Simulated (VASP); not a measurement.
Energy against volume of Be2C (antifluorite). Level of theory: PBE GGA, VASP's PBE PAW potentials (set 64) (plane waves; VASP). Run with 520 eV cut-off, 9×9×9 Γ-centred mesh, Gaussian smearing of 0.050 eV, potentials Be C.

```tsv
V (Å³/atom)	E (eV/atom)
6.355	-5.80082
6.558	-5.81409
6.761	-5.81854
6.964	-5.81529
```

Q: Fit these four points and predict the energy of the run at 7.166 Å³/atom.

A: A cubic in V^(−2/3), the third-order Birch-Murnaghan form, passes through the four points with V0 = 6.77 Å³/atom and B0 = 201 GPa, and gives -5.8053 eV/atom there. The run gave -5.8053 eV/atom, +0.0 meV/atom from the fit; all five points give B0 = 201 GPa.

The compound is Be2C in the antifluorite structure. It was relaxed first.
